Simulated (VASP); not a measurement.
VASP runs on CoGa (CsCl type) share one base input (PBE GGA, plane waves, VASP's PBE PAW potentials (set 64)) and change the settings named in each case.

File KPOINTS:
```
Automatic
0
Gamma
11 11 11
0 0 0
```

### POSCAR
```
CoGa
1
    2.8800000000     0.0000000000     0.0000000000
    0.0000000000     2.8800000000     0.0000000000
    0.0000000000     0.0000000000     2.8800000000
Ga Co
1 1
Direct
  0.5000000000   0.5000000000   0.5000000000
  0.0000000000   0.0000000000   0.0000000000
```

### INCAR
```
LMAXMIX=4
LWAVE=F
EDIFF=1E-6   # SCF stop (eV)
LASPH=T
SYSTEM=CoGa
PREC=Accurate
ALGO=Normal   # blocked Davidson
NELM=100   # most electronic steps
GGA=PE   # PBE
ENCUT=400   # plane-wave cut-off (eV)
LREAL=F
ISMEAR=1   # Methfessel-Paxton
LCHARG=F
ISIF=2   # forces and stress, cell fixed
SIGMA=0.1
```

POTCAR, in this order: Ga_d Co (PBE.64 set). Program: vasp_std.

```csv
change,E(σ→0) (eV/atom),−TS (eV)
base run,-5.2384,0.0009
"ISMEAR = 0, NELECT = 21.5, SIGMA = 0.05",-7.5548,-0.0008
"ISMEAR = 0, NELECT = 21.9, SIGMA = 0.05",-5.7230,-0.0014
"ISMEAR = 0, NELECT = 21.98, SIGMA = 0.05",?,-0.0010
"ISMEAR = 0, NELECT = 22.02, SIGMA = 0.05",-5.1404,-0.0017
"ISMEAR = 0, NELECT = 22.1, SIGMA = 0.05",?,-0.0031
"ISMEAR = 0, NELECT = 22.5, SIGMA = 0.05",-2.7045,-0.0030
```

**Question.** Complete the blanks.

**Answer.** 
- ISMEAR = 0, NELECT = 21.98, SIGMA = 0.05, E(σ→0) (eV/atom): -5.3363
- ISMEAR = 0, NELECT = 22.1, SIGMA = 0.05, E(σ→0) (eV/atom): -4.7447

Charged cells carry a uniform compensating background. Their total energies depend on the arbitrary zero of the average electrostatic potential, so the fall in energy as electrons are removed doesn't mean that the crystal becomes more stable, and the slope is no ionisation energy or electron affinity.

Left out are runs that ran out of time, are held back, or changed the cell or the kind of run, fixed moments of cells without a moment, rows past the twelfth, gaps on odd meshes, pressures of charged cells and columns that move by less than the noise.

The compound is CoGa in the CsCl type structure. The cell was not relaxed at this level. The run is not spin-polarised, so no magnetic state was tried. All rows use one k-mesh, so the small uneven steps in −TS may come from the mesh.
